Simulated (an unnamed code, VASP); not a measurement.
## SiTe2 in two plane-wave programs

One calculation is typed for both programs; each brings its own data sets. How far apart do they land? The cell is generated by rule, not measured, and may not be a known phase. The cell is taken from a series of runs on this material, whose earlier steps may have relaxed, scaled, displaced or heated it; both programs get it as it stands.

Method: plane waves, with VASP 6.6.1 beside it; r2SCAN, in the unnamed code.

The structure was built from a prototype and need not be the compound's stable phase.

### 1. The structure

It takes space group Amm2 (No. 38, orthorhombic). The conventional cell has a = 4.022 Å, b = 9.169 Å, c = 9.169 Å, α = 90.00°, β = 90.00°, γ = 90.00°. Nearest to Si lie 6 Te at 2.66 to 2.78 Å. Nearest to Si lie 5 Te at 2.58 to 2.72 Å. Nearest to Te lie 3 Si at 2.72 to 2.78 Å. Te has 2 Si at 2.66 Å nearest. Nearest to Te lie 3 Si at 2.58 to 2.76 Å. Farther neighbours and most contacts between anions are not listed.

### 2. The unnamed code: single point, r2SCAN, pair 1

The unnamed code runs on its default PAW (the set named soft_2) files.

A single point takes one fixed geometry, so differences don't come from the geometry; what else differs is listed under the comparison.

File input.yaml:

```yaml
crystal:
  lattice:
    - [6.4836180842, 0.0, 0.0]
    - [0.0, 6.4836180842, 0.0]
    - [0.0, 0.0, 4.0218749053]
  atoms:
    - { symbol: Si, position: [-0.0120934188, 0.0120934188, 0.0] }
    - { symbol: Si, position: [0.4760066849, 0.5239933151, 0.5] }
    - { symbol: Te, position: [0.3098010838, 0.2942130562, 0.0] }
    - { symbol: Te, position: [0.7057869438, 0.6901989162, 0.0] }
    - { symbol: Te, position: [0.7981844352, 0.2018155648, 0.5] }
    - { symbol: Te, position: [0.1941702952, 0.8058297048, 0.5] }
kpoints:
  mp_grid: { grid: [6, 6, 12] }
hamiltonian:
  xc: r2scan
scf:
  occupations: { method: methfessel_paxton, width: 0.2 }
output:
  forces: true
  stress: true
  eigenvalues: true
```

Run with:

```bash
$ dft run input.yaml --threads 8 --pin off --max-ram 14336MiB --backend cpu --events-out ev --progress --plain --runs-dir out
```

Numbers of over 12 decimals in the logs are rounded to 6 here.

Log:

```text
Engine: dft, aarch64-unknown-linux-gnu
Pseudopotentials: kind: paw
Pseudopotential: Si, paw, valence charge 4, recommended cutoff 500 eV (meta_gga), Si.paw
Pseudopotential: Te, paw, valence charge 16, recommended cutoff 500 eV (meta_gga), Te.paw
Functional definition: r2SCAN
  parameter k0 = 0.174
  parameter k1 = 0.065
  parameter a1 = 4.9479
  exchange = r2scan_x(k0 = k0, k1 = k1, a1 = a1)
  correlation = r2scan_c
Crystal: 6 atoms, lattice volume = 169.069 Å³
Basis set: ecut = 500 eV, 4307 PW (Γ), exchange–correlation on 192×192×120 points (64 copies of the dense FFT grid, shifted against one another)
Bands: 44, of which v1, the nominal top of the filled ones, is band 36 counted from 1 (35 counted from 0)
Symmetry: 4 space group operations
Space group: Amm2 (ITA 38), of the structure as read, at distance tolerance 5.5e-5 Å
k-points: 91 of 432 (time reversal used)
Non-local potential: Si, projectors of the file, l = 0: 2, l = 1: 2, l = 2: 2
Non-local potential: Te, projectors of the file, l = 0: 2, l = 1: 2, l = 2: 2, l = 3: 2
PAW form: soft (Blöchl's): semilocal exchange-correlation on the pseudo side does not see the compensation charge
PAW frozen core: Si, regenerated for the run's functional (the file was generated under x = pbe(κ = 0.804, μ = 0.219515), c = pbe(β = 0.066725))
PAW frozen core: Te, regenerated for the run's functional (the file was generated under x = pbe(κ = 0.804, μ = 0.219515), c = pbe(β = 0.066725))
PAW one-centre angular grid: Si, 302 points (default); XC on 160 Gauss nodes
PAW one-centre angular grid: Te, 590 points (default); XC on 160 Gauss nodes
Initial density: superposition of atomic densities (neutral atoms: chi_scale 0, normalization atom), corrected by the library's trained network
Initial wavefunctions: pseudopotential atomic-orbital guess
Functional: x = r2scan, c = r2scan; τ floored in thin density (d = 2e-4 eV/Å³)
SCF iter   1: F=—  HF=-29255.786275 eV  |F-HF|=—  |Δ(HF+E_count)|=         —  Δρ=5.15e-3  dr2=8.81e-2  dr2_τ=8.46e-3  ethr=1.77e-3  ⟨swp⟩=7.3  Hψ=16964  notcnv=0
preconditioner: auto → Kerker (q_TF=auto, 2.366 Å⁻¹)  [metal: Δε(μ)=0.010 eV  Ē_g=8.744 eV  σ=0.200 eV  W_gap=0.04  n_scr=38 (ndim 8)  ℏωp=16.2 eV  f_vac=0.001  D(μ)=3.41/eV (n_scr^D=18)]
SCF iter   2: F=—  HF=-29255.823658 eV  |F-HF|=—  |Δ(HF+E_count)|=   3.74e-2  S|Δr|=    0.00e0  Δρ=3.12e-3  dr2=2.92e-2  dr2_τ=1.06e-4  ethr=1.22e-4  ⟨swp⟩=2.0  Hψ=5554  notcnv=0  defer=1
SCF iter   3: F=—  HF=-29255.818846 eV  |F-HF|=—  |Δ(HF+E_count)|=   4.81e-3  S|Δr|=    0.00e0  Δρ=5.65e-4  dr2=5.67e-4  dr2_τ=1.38e-5  ethr=4.05e-5  ⟨swp⟩=2.0  Hψ=4857  notcnv=0  defer=1
SCF iter   4: F=—  HF=-29255.818921 eV  |F-HF|=—  |Δ(HF+E_count)|=   7.44e-5  S|Δr|=    0.00e0  Δρ=2.49e-4  dr2=1.94e-4  dr2_τ=1.09e-6  ethr=7.87e-7  ⟨swp⟩=2.8  Hψ=7712  notcnv=0  defer=1
SCF iter   5: F=—  HF=-29255.818939 eV  |F-HF|=—  |Δ(HF+E_count)|=   1.83e-5  S|Δr|=    0.00e0  Δρ=9.08e-5  dr2=3.91e-5  dr2_τ=2.53e-7  ethr=2.69e-7  ⟨swp⟩=2.3  Hψ=4797  notcnv=0  defer=1
SCF iter   6: F=—  HF=-29255.818968 eV  |F-HF|=—  |Δ(HF+E_count)|=   2.86e-5  S|Δr|=    0.00e0  Δρ=3.23e-5  dr2=3.69e-6  dr2_τ=2.06e-8  ethr=5.43e-8  ⟨swp⟩=2.0  Hψ=5227  notcnv=0  defer=1
SCF iter   7: F=—  HF=-29255.818968 eV  |F-HF|=—  |Δ(HF+E_count)|=   7.78e-7  S|Δr|=    0.00e0  Δρ=1.07e-5  dr2=2.44e-7  dr2_τ=3.33e-9  ethr=5.12e-9  ⟨swp⟩=2.0  Hψ=5293  notcnv=0  defer=1
SCF iter   8: F=-29255.818968 eV  HF=-29255.818968 eV  |F-HF|=8.21e-9  |Δ(HF+E_count)|=   2.89e-8  S|Δr|=    0.00e0  Δρ=3.79e-6  dr2=3.27e-8  dr2_τ=3.89e-10  ethr=1.39e-10  ⟨swp⟩=11.5  Hψ=17778  notcnv=0
SCF 1 converged in 8 iterations: F = -29255.818968 eV  dr2 = 3.27e-8
  greatest PAW one-centre occupation: 0.997 electrons in one spin orbital (limit 2), on the Te atom at site 4 (counted from 0), in its partial waves of l = 2
SCF converged after 8 iterations
Stability not checked: this state was not tested for a lower state beside it, because cold or Methfessel-Paxton smearing, or corrected tetrahedra, fill the levels in a way that the test cannot read (fill_not_monotonic; see scf.lower_state_search)
Free energy (F): -29255.818968 eV
Harris-Foulkes:  -29255.818968 eV  (|F-HF|=8.21e-9)
Internal energy: -29255.817640 eV  (E = F + TS)
E sigma→0 (E₀):  -29255.818636 eV
Entropy (-TS):   -0.001329 eV (-0.221 meV/atom)
Fermi energy:    8.358615 eV
--- Per-component energies (eV) ---
  E_band       = -1083.623914
  E_kinetic    = 801.189096
  E_local      = -5259.356594  (includes V_loc(G=0)·N_el)
  E_nonlocal   = -1193.779536
  E_hartree    = 3326.340130
  E_xc         = -562.436939
  E_vxc        = -544.957721  (∫ρ·V_xc dr)
  E_paw        = -19784.234131  (= ΣΔE_a)
  E_vpaw       = -1570.743329  (= ΣTr[D̂ρ^β])
  E_aug_tail   = -0.000147  (compensation charges beyond the density's cutoff)
  E_vtau       = 31.343888  (kinetic-family band-sum trace: ∫τ·v_τ [+ j·A + Jᵃ·Aᵃ] dr)
  E_ewald      = -6584.526075
  E_core_change = 0.986556  (= ΣΔE_core)
  E_smearing   = -0.001329  (= −TS)
  E_closure    = 0.000000  (closes the sum)
  Σ components = -29255.818968   (vs F -29255.818968, Δ=0.00e0)
--- Forces (eV/Å), atoms counted from 1 ---
  atom   1  Si    -0.02120914     0.02120914     0.00000000
  atom   2  Si     0.07212557    -0.07212557     0.00000000
  atom   3  Te     0.13152358    -0.02987082     0.00000000
  atom   4  Te     0.02987082    -0.13152358     0.00000000
  atom   5  Te     0.01929227    -0.01929227     0.00000000
  atom   6  Te    -0.23163244     0.23163244     0.00000000
  max |Σ_I F_I| component: 2.93e-5 eV/Å
--- Stress (GPa, compression-positive) ---
        0.443915      -0.928323       0.000000
       -0.928323       0.443915       0.000000
        0.000000       0.000000      -0.116974
  P = ⅓ Tr σ = 0.2570 GPa (2.570 kbar)
--- Band table (eV; the first three rows and the last of 91) ---
  k-point 0: bands = [... 32 lower, 7.3633, 7.3984, 8.3528, 8.4552, 8.8774, 9.2641, 10.4876, 10.4901, ... 4 higher]
  k-point 1: bands = [... 32 lower, 6.8831, 7.7686, 8.4673, 8.5066, 9.1634, 9.2569, 10.7705, 10.8070, ... 4 higher]
  k-point 2: bands = [... 32 lower, 5.9777, 8.2453, 8.3248, 8.5028, 8.8493, 10.1838, 11.0336, 11.4090, ... 4 higher]
  k-point 90: bands = [... 32 lower, 7.1452, 7.2221, 7.6007, 7.6045, 8.1914, 8.2755, 11.6816, 11.7680, ... 4 higher]
```

Wall time 25 s (8 threads of Arm Neoverse N1, shared host); peak memory 1.2 GiB.

The column dr2 measures how far the density is from self-consistency, as an energy; F and HF (Harris–Foulkes) agree once it is small.

The run ends at a pressure of 0.26 GPa, with forces up to 0.33 eV/Å.

### 3. VASP: single point, r2SCAN, pair 1

The same cell, functional, mesh and smearing now go to VASP, with its own data sets.

Lines of VASP's logs that name or quote its potential files are left out.

File INCAR:

```
SYSTEM = SiTe2
PREC = Accurate
ENCUT = 550
EDIFF = 1E-06
NELM = 120
ISMEAR = 1
SIGMA = 0.2
LREAL = .FALSE.
ALGO = Normal
METAGGA = R2SCAN
LASPH = .TRUE.
NBANDS = 22
LORBIT = 11
LWAVE = .FALSE.
LCHARG = .FALSE.
ISIF = 2
GGA_COMPAT = .FALSE.
LMIXTAU = .TRUE.
KPAR = 2
```

File POSCAR:

```
SiTe2
1.0
    6.4836180842      0.0000000000      0.0000000000
    0.0000000000      6.4836180842      0.0000000000
    0.0000000000      0.0000000000      4.0218749053
Si Te
2 4
Direct
    0.9879065812      0.0120934188      0.0000000000
    0.4760066849      0.5239933151      0.5000000000
    0.3098010838      0.2942130562      0.0000000000
    0.7057869438      0.6901989162      0.0000000000
    0.7981844352      0.2018155648      0.5000000000
    0.1941702952      0.8058297048      0.5000000000
```

File KPOINTS:

```
Automatic mesh
0
Gamma
6 6 12
0 0 0
```

The projector-augmented-wave data sets are Si and Te (PBE family, release 64).

Run with:

```bash
$ mpirun -np 2 vasp_std
```

Log:

```text
[banner, memory and clock lines left out]
running    2 mpi-ranks, on    1 nodes
 distrk:  each k-point on    1 cores,    2 groups
 distr:  one band on    1 cores,    1 groups

 POSCAR found type information on POSCAR SiTe
 POSCAR found :  2 types and       6 ions
|                                                                             |
|               ----> ADVICE to this user running VASP <----                  |
|                                                                             |
|     You enforced a specific xc type in the INCAR file but a different       |
|     [... a line on the potential file left out ...]
|     I HOPE YOU KNOW WHAT YOU ARE DOING!                                     |
|                                                                             |

 LDA part: xc-table for (None), standard interpolation
 POSCAR, INCAR and KPOINTS ok, starting setup
 FFT: planning ... GRIDC
 FFT: planning ... GRID_SOFT
 FFT: planning ... GRID
 WAVECAR not read
 entering main loop
       N       E                     dE             d eps       ncg     rms          rms(c)
DAV:   1     0.420159496556E+02    0.42016E+02   -0.12589E+04  4004   0.126E+03
DAV:   2    -0.111828376603E+03   -0.15384E+03   -0.14666E+03  5228   0.179E+02
DAV:   3    -0.122396018390E+03   -0.10568E+02   -0.10180E+02  4972   0.491E+01
DAV:   4    -0.122635399558E+03   -0.23938E+00   -0.23821E+00  4958   0.857E+00
DAV:   5    -0.122642638063E+03   -0.72385E-02   -0.72363E-02  5410   0.154E+00    0.111E+01
DAV:   6    -0.119033479746E+03    0.36092E+01   -0.31945E-01  4496   0.450E+00    0.799E+00
DAV:   7    -0.115489476064E+03    0.35440E+01   -0.19357E+00  4796   0.715E+00    0.417E+00
DAV:   8    -0.117115518634E+03   -0.16260E+01   -0.41867E-01  4400   0.439E+00    0.835E-01
DAV:   9    -0.117470985666E+03   -0.35547E+00   -0.11403E-01  4730   0.229E+00    0.693E-01
DAV:  10    -0.117582799082E+03   -0.11181E+00   -0.83495E-02  4304   0.242E+00    0.250E-01
DAV:  11    -0.117583733476E+03   -0.93439E-03   -0.60744E-03  4586   0.549E-01    0.240E-01
DAV:  12    -0.117584285292E+03   -0.55182E-03   -0.13661E-03  4772   0.278E-01    0.194E-01
DAV:  13    -0.117584343540E+03   -0.58248E-04   -0.12949E-04  4706   0.100E-01    0.103E-01
DAV:  14    -0.117586370799E+03   -0.20273E-02   -0.77954E-04  4238   0.228E-01    0.602E-02
DAV:  15    -0.117586386669E+03   -0.15870E-04   -0.49789E-05  4988   0.484E-02    0.381E-02
DAV:  16    -0.117586511243E+03   -0.12457E-03   -0.52260E-05  4244   0.616E-02    0.129E-02
DAV:  17    -0.117586532141E+03   -0.20898E-04   -0.83090E-06  4964   0.250E-02    0.861E-03
DAV:  18    -0.117586535035E+03   -0.28937E-05   -0.19343E-06  2674   0.119E-02    0.569E-03
DAV:  19    -0.117586537082E+03   -0.20467E-05   -0.11200E-06  2290   0.893E-03    0.421E-03
DAV:  20    -0.117586537157E+03   -0.75150E-07   -0.16768E-07  2212   0.293E-03
   1 F= -.11758654E+03 E0= -.11758610E+03  d E =-.131595E-02
```

OUTCAR, selected parts (step 3):

```text
ion  position               nearest neighbor table
   1  0.988  0.012  0.000-   5 2.66   5 2.66   6 2.76   6 2.76   3 2.78   4 2.78
   2  0.476  0.524  0.500-   6 2.58   4 2.72   3 2.72   3 2.72   4 2.72   5 2.95
   3  0.310  0.294  0.000-   2 2.72   2 2.72   1 2.78   4 3.63
   4  0.706  0.690  0.000-   2 2.72   2 2.72   1 2.78   3 3.63
   5  0.798  0.202  0.500-   1 2.66   1 2.66   2 2.95   6 3.63
   6  0.194  0.806  0.500-   2 2.58   1 2.76   1 2.76   5 3.63

  LATTYP: Found a simple tetragonal cell.
 ALAT       =     6.4836180842
 C/A-ratio  =     0.6203133579

 Subroutine GETGRP returns: Found  4 space group operations
 (whereof  4 operations were pure point group operations)

The static configuration has the point symmetry C_2v.

 Found     91 irreducible k-points:

   k-points           NKPTS =     91   k-points in BZ     NKDIM =     91   number of bands    NBANDS=     22

   dimension x,y,z NGX =    50 NGY =   50 NGZ =   32
   dimension x,y,z NGXF=   100 NGYF=  100 NGZF=   64

   ENCUT  =  550.0 eV  40.42 Ry    6.36 a.u.  12.40 12.40  7.69*2*pi/ulx,y,z

   NELECT =      32.0000    total number of electrons

 k-points in reciprocal lattice and weights: Automatic mesh
   0.00000000  0.00000000  0.00000000       0.002
   0.16666667  0.00000000  0.00000000       0.009
   0.33333333  0.00000000  0.00000000       0.009
   0.50000000  0.00000000  0.00000000       0.005
   0.16666667  0.16666667  0.00000000       0.005
  -0.16666667  0.16666667  0.00000000       0.005
   0.33333333  0.16666667  0.00000000       0.009
  -0.16666667  0.33333333  0.00000000       0.009
   0.50000000  0.16666667  0.00000000       0.009
[...]
0.50000000  0.33333333  0.50000000       0.009
   0.50000000  0.50000000  0.50000000       0.002

 average (electrostatic) potential at core
       1 -87.5106       2 -87.5067       3 -93.3305       4 -93.3305       5 -93.3109
       6 -93.3211

 E-fermi :   6.0088

 k-point     1 :       0.0000    0.0000    0.0000
  band No.  band energies     occupation
    ...
     11       3.8988      2.00000
     12       4.5441      2.00000
     13       5.0144      2.00000
     14       5.0481      2.00000
     15       6.0052      1.03064
     16       6.1072      0.26857
     17       6.5237     -0.00165
     18       6.9183     -0.00000
     19       8.1323     -0.00000
     20       8.1371     -0.00000
    ...

 k-point     2 :       0.1667    0.0000    0.0000
  band No.  band energies     occupation
    ...
     12       4.2820      2.00000
     13       5.0321      2.00000
     14       5.2132      2.00000
     15       5.8142      2.04423
     16       6.0502      0.65817
     17       6.5016     -0.00271
     18       6.6963     -0.00001
     19       8.0760     -0.00000
     20       8.3885     -0.00000
     21       8.9017     -0.00000
    ...

 k-point     3 :       0.3333    0.0000    0.0000
  band No.  band energies     occupation
    ...
     12       3.7874      2.00000
     13       5.1376      2.00000
     14       5.2027      2.00000
     15       5.3764      2.00007
     16       5.9484      1.48640
     17       6.4289     -0.01141
     18       6.5485     -0.00091
     19       8.0689     -0.00000
     20       8.6816     -0.00000
     21       8.9298     -0.00000
    ...

  Total        0.4963419      0.4963419     -0.0828478     -0.9799966      0.0000000      0.0000000
  in kB        4.7035753      4.7035753     -0.7851060     -9.2869204      0.0000000      0.0000000
  external PRESSURE =       2.8740149 kB  Pullay stress =       0.0000000 kB

  energy-cutoff  :      550.00
  volume of cell :      169.07
      direct lattice vectors                 reciprocal lattice vectors
     6.483618084  0.000000000  0.000000000     0.154234871  0.000000000  0.000000000
     0.000000000  6.483618084  0.000000000     0.000000000  0.154234871  0.000000000
     0.000000000  0.000000000  4.021874905     0.000000000  0.000000000  0.248640254

 POSITION                                       TOTAL-FORCE (eV/Angst)
 -----------------------------------------------------------------------------------
      6.40521      0.07841      0.00000        -0.015515      0.015515      0.000000
      3.08625      3.39737      2.01094         0.078522     -0.078522      0.000000
      2.00863      1.90757      0.00000         0.128136     -0.033073      0.000000
      4.57605      4.47499      0.00000         0.033073     -0.128136      0.000000
      5.17512      1.30850      2.01094         0.009690     -0.009690      0.000000
      1.25893      5.22469      2.01094        -0.233906      0.233906      0.000000
 -----------------------------------------------------------------------------------
    total drift:                               -0.000102      0.000102      0.000000

  FREE ENERGIE OF THE ION-ELECTRON SYSTEM (eV)
  ---------------------------------------------------
  free  energy   TOTEN  =      -117.5865371568 eV

  energy  without entropy=     -117.5852212054  energy(sigma->0) =     -117.58609851

 total charge
# of ion       s       p       d       tot
------------------------------------------
    1        0.789   0.701   0.000   1.490
    2        0.787   0.707   0.000   1.494
    3        1.400   1.954   0.040   3.395
    4        1.400   1.954   0.040   3.395
    5        1.402   1.956   0.041   3.399
    6        1.394   1.986   0.043   3.423
--------------------------------------------------
tot          7.172   9.259   0.165  16.596

[... 3 further parts left out ...]
```

The run ends at a pressure of 0.29 GPa, with forces up to 0.33 eV/Å.

### 4. Differences

Known differences besides the potentials themselves: VASP keeps PBE cores, the unnamed code makes them for the functional; the data sets hold 72 valence electrons in the unnamed code (on its default PAW (the set named soft_2) files) and 32 in VASP; the cutoff is 500 eV in the unnamed code and 550 eV in VASP. Total energies have different zeros and are not compared.

Both answers:

| quantity | unnamed code | VASP | difference |
| --- | --- | --- | --- |
| pressure (GPa) | 0.26 | 0.29 | -0.03 |

Forces (eV/Å; atoms numbered as in POSCAR):

| atom | unnamed code x, y, z | VASP x, y, z |
| --- | --- | --- |
| Si1 | -0.021, 0.021, 0.000 | -0.016, 0.016, 0.000 |
| Si2 | 0.072, -0.072, 0.000 | 0.079, -0.079, 0.000 |
| Te3 | 0.132, -0.030, 0.000 | 0.128, -0.033, 0.000 |
| Te4 | 0.030, -0.132, 0.000 | 0.033, -0.128, 0.000 |
| Te5 | 0.019, -0.019, 0.000 | 0.010, -0.010, 0.000 |
| Te6 | -0.232, 0.232, 0.000 | -0.234, 0.234, 0.000 |

The forces differ by 4.6 meV/Å r.m.s., which is 4.9 % of the r.m.s. force of 0.094 eV/Å (both taken over all components).

[end of part 1 of 2]

[Lines on the potential files, build, host, timing and source positions are cut from VASP's logs without a mark.]

[Logs are printed without paths, hosts, clocks, repeated set-up lines and the standing remarks that a program may print on its own settings, such as how far it seeks lower states.]

[Hosts, paths, dates, database ids (printed as entryN), source tags and the programs' standing remarks are cut or masked in the printed files.]

[VASP runs that did not converge can be left out without a line of their own.]
